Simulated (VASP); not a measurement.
A convergence study with VASP on V (bcc): one setting is varied, all else stays as given below, so the limit is that of these other settings.

```xyz
1
Lattice="-1.5150 1.5150 1.5150 1.5150 -1.5150 1.5150 1.5150 1.5150 -1.5150" Properties=species:S:1:pos:R:3 pbc="T T T"
V      0.0000     0.0000     0.0000
```

All values below come from LDA (Ceperley-Alder, Perdew-Zunger), VASP's LDA PAW potentials (set 64) (plane waves; VASP). The tightest run used: 550 eV cut-off, 23×23×23 Monkhorst-Pack mesh, first-order Methfessel-Paxton smearing of 0.10 eV, potentials V_sv.

```json
[
 {"setting": "1×1×1 mesh", "E (eV/atom)": "-11.9322", "pressure (GPa)": "80.76", "irreducible k-points": "1"},
 {"setting": "2×2×2 mesh", "E (eV/atom)": "-8.3133", "pressure (GPa)": "10.77", "irreducible k-points": "2"},
 {"setting": "3×3×3 mesh", "E (eV/atom)": "-9.9550", "pressure (GPa)": "-17.81", "irreducible k-points": "4"},
 {"setting": "4×4×4 mesh", "E (eV/atom)": "-9.8767", "pressure (GPa)": "-20.38", "irreducible k-points": "6"},
 {"setting": "5×5×5 mesh", "E (eV/atom)": "-9.8230", "pressure (GPa)": "-15.41", "irreducible k-points": "10"},
 {"setting": "6×6×6 mesh", "E (eV/atom)": "-9.9023", "pressure (GPa)": "-18.94", "irreducible k-points": "14"},
 {"setting": "7×7×7 mesh", "E (eV/atom)": "-9.8756", "pressure (GPa)": "-17.02", "irreducible k-points": "20"},
 {"setting": "8×8×8 mesh", "E (eV/atom)": "-9.8492", "pressure (GPa)": "-16.69", "irreducible k-points": "26"},
 {"setting": "9×9×9 mesh", "E (eV/atom)": "-9.8614", "pressure (GPa)": "-18.45", "irreducible k-points": "35"},
 {"setting": "10×10×10 mesh", "E (eV/atom)": "-9.8672", "pressure (GPa)": "-18.31", "irreducible k-points": "44"},
 {"setting": "11×11×11 mesh", "E (eV/atom)": "-9.8671", "pressure (GPa)": "-17.56", "irreducible k-points": "56"}
]
```

Problem. These are the cheaper rows. Estimate the results at 23×23×23 mesh, and how far the last row shown lies from them.

Solution. 
| quantity | tightest run | last row shown is off by |
|---|---|---|
| E (eV/atom) | -9.8682 | 0.0010 |
| pressure (GPa) | -17.70 | 0.14 |

The compound is V in the bcc structure. The cell was not relaxed at this level. The run is not spin-polarised, so no magnetic state was tried.
